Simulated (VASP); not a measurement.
Computed with revPBE GGA, VASP's PBE PAW potentials (set 64) (plane waves; VASP).

Input for VASP

**POSCAR**
```
Nb
1.6618240
 -0.9999999992   0.9999999992   0.9999999992
  0.9999999992  -0.9999999992   0.9999999992
  0.9999999992   0.9999999992  -0.9999999992
Nb
1
Cartesian
  0.0000000000   0.0000000000   0.0000000000
```

**KPOINTS**
```
k-points along high-symmetry lines
15
Line-mode
Reciprocal
  0.000000   0.000000   0.000000 ! GAMMA
  0.500000  -0.500000   0.500000 ! H

  0.500000  -0.500000   0.500000 ! H
  0.000000  -0.000000   0.500000 ! N

  0.000000  -0.000000   0.500000 ! N
  0.000000   0.000000   0.000000 ! GAMMA

  0.000000   0.000000   0.000000 ! GAMMA
  0.250000   0.250000   0.250000 ! P

  0.250000   0.250000   0.250000 ! P
  0.500000  -0.500000   0.500000 ! H

  0.250000   0.250000   0.250000 ! P
  0.000000  -0.000000   0.500000 ! N
```

INCAR:
```
SYSTEM = Nb
PREC = Accurate
ENCUT = 520
EDIFF = 1E-7
NELM = 100
ALGO = Normal
LREAL = .FALSE.
LASPH = .TRUE.
ISMEAR = 0
SIGMA = 0.05
GGA = RE
LMAXMIX = 4
LWAVE = .FALSE.
LCHARG = .FALSE.
LORBIT = 11
ICHARG = 11
```

POTCAR, in this order: Nb_sv (PBE.64 set). Program: vasp_std. Read from the step before: CHGCAR.

What VASP printed:

File OUTCAR:
```
 ion  position               nearest neighbor table
   1  0.000  0.000  0.000-
  LATTYP: Found a body centered cubic cell.
 ALAT       =     3.3236479972
 Subroutine PRICEL returns:
 Original cell was already a primitive cell.
 Subroutine GETGRP returns: Found 48 space group operations
The static configuration has the point symmetry O_h .
The dynamic configuration has the point symmetry O_h .
 Subroutine INISYM returns: Found 48 space group operations
   k-points           NKPTS =     90   k-points in BZ     NKDIM =     90   number of bands    NBANDS=     10
   number of dos      NEDOS =    301   number of ions     NIONS =      1
   total plane-waves  NPLWV =  13824
   dimension x,y,z NGX =    24 NGY =   24 NGZ =   24
   dimension x,y,z NGXF=    48 NGYF=   48 NGZF=   48
   ions per type =               1
   PREC   = accura    normal or accurate (medium, high low for compatibility)
   ISTART =      0    job   : 0-new  1-cont  2-samecut
   ICHARG =     11    charge: 1-file 2-atom 10-const
   ISPIN  =      1    spin polarized calculation?
   LNONCOLLINEAR =      F non collinear calculations
   LSORBIT =      F    spin-orbit coupling
   INIWAV =      1    electr: 0-lowe 1-rand  2-diag
   ENCUT  =  520.0 eV  38.22 Ry    6.18 a.u.   5.35  5.35  5.35*2*pi/ulx,y,z
   NELM   =    100;   NELMIN=  2; NELMDL= -5     # of ELM steps
...
```

File OSZICAR:
```
       N       E                     dE             d eps       ncg     rms          rms(c)
DAV:   1     0.120279437383E+03    0.12028E+03   -0.75900E+03  1808   0.129E+03
DAV:   2    -0.503195151692E+01   -0.12531E+03   -0.12146E+03  1890   0.454E+02
DAV:   3    -0.104037506690E+02   -0.53718E+01   -0.51757E+01  2778   0.786E+01
DAV:   4    -0.106222403800E+02   -0.21849E+00   -0.21525E+00  2326   0.145E+01
DAV:   5    -0.106339257782E+02   -0.11685E-01   -0.11655E-01  2856   0.263E+00
DAV:   6    -0.106342624719E+02   -0.33669E-03   -0.33653E-03  2398   0.349E-01
DAV:   7    -0.106342676979E+02   -0.52260E-05   -0.52275E-05  2794   0.415E-02
DAV:   8    -0.106342677498E+02   -0.51877E-07   -0.50741E-07  2374   0.443E-03
   1 F= -.10634268E+02 E0= -.10631383E+02  d E =-.576910E-02
```

**OUTCAR**
```
 val. band max:       11.3449921726   @ k =   0.0000   0.0000   0.0000

 cond. band min:      11.3913883567   @ k =   0.0357  -0.0357   0.0357



 k-point     1 :       0.0000    0.0000    0.0000
  band No.  band energies     occupation
      1     -43.4375      2.00000
      2     -18.7759      2.00000
      3     -18.7759      2.00000
      4     -18.7759      2.00000
      5       5.0672      2.00000
      6      11.3450      1.09916
      7      11.3450      1.09915
      8      11.3450      1.09915
      9      14.1926      0.00000
     10      14.1926      0.00000

 k-point     2 :       0.0357   -0.0357    0.0357
  band No.  band energies     occupation
      1     -43.4319      2.00000
      2     -18.7999      2.00000
      3     -18.7863      2.00000
      4     -18.7863      2.00000
      5       5.1712      2.00000
      6      11.3331      1.35518
      7      11.3331      1.35517
      8      11.3914      0.23495
      9      14.0355      0.00000
     10      14.2453      0.00000

 k-point     3 :       0.0714   -0.0714    0.0714
  band No.  band energies     occupation
      1     -43.4156      2.00000
      2     -18.8687      2.00000
      3     -18.8174      2.00000
      4     -18.8174      2.00000
      5       5.4747      2.00000
      6      11.3068      1.77193
      7      11.3068      1.77193
      8      11.5296      0.00000
      9      13.5997      0.00000
     10      14.3977      0.00000

 k-point     4 :       0.1071   -0.1071    0.1071
  band No.  band energies     occupation
      1     -43.3897      2.00000
      2     -18.9726      2.00000
      3     -18.8677      2.00000
      4     -18.8677      2.00000
      5       5.9531      2.00000
      6      11.2910      1.90131
      7      11.2910      1.90131
      8      11.7572      0.00000
      9      12.9677      0.00000
     10      14.6309      0.00000

 k-point     5 :       0.1429   -0.1429    0.1429
  band No.  band energies     occupation
...
```

The density is held fixed in this step, so its total energy and stress have no physical meaning. The occupations, and the band maximum and minimum printed from them, come from filling only the k-points along the path, so they don't give the true Fermi level. Nb is a metal, and the difference between these two energies is no band gap.

The crystal is elemental Nb in the bcc structure. It was relaxed first.
